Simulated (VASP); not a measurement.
CdP2C:

```
Cd C P
1.0
     2.87805    0.00000    0.00000
    -1.43903    2.49246    0.00000
     0.00000    0.00000    8.92380
Cd C P
1 1 2
Cartesian
  0.0000 1.6616 0.7990
  1.4390 0.8308 4.6010
  0.0000 1.6616 3.7594
  1.4390 0.8308 6.4572
```

The cell was built by a generator and needn't be a form met in nature.

Base run:

| Item | Value |
| --- | --- |
| Program | VASP 6.6.1 |
| Functional | PBE |
| Potentials or basis | VASP PAW PBE potentials, release 64 (Cd, C, P) |
| Cutoff | 520 eV |
| k mesh | 9 × 9 × 2 |
| Occupations | fermi-dirac, width 0.02 eV |
| Spin | no spin polarisation |

Its results: band gap on the k mesh none (metal or under the smearing width); pressure 1.7 GPa; largest force 0.278 eV/Å.

Question: The run is repeated on the same cell with these changes: functional from PBE to HSE06; k mesh from 9 × 9 × 2 to 6 × 6 × 2. What comes out?

Answer: Band gap on the k mesh none (metal or under the smearing width); pressure -0.6 GPa; largest force 0.346 eV/Å.

Several settings changed at once, so the effect can't be laid on one alone.

Caveats: some runs use coarse meshes; the PAW data sets were made with another functional, which shifts forces and pressure a little (some runs).

Wall time of the runs with 4 atoms in the input: PBE single point, 15 s; HSE06 single point, 18 min. They ran on one MPI rank of Intel Xeon 6975P-C (Granite Rapids). Launch command: `mpirun -np 1 vasp_std > vasp.out`. The times give a sense of scale, and aren't a controlled comparison. The hosts were shared, so the times are rough.
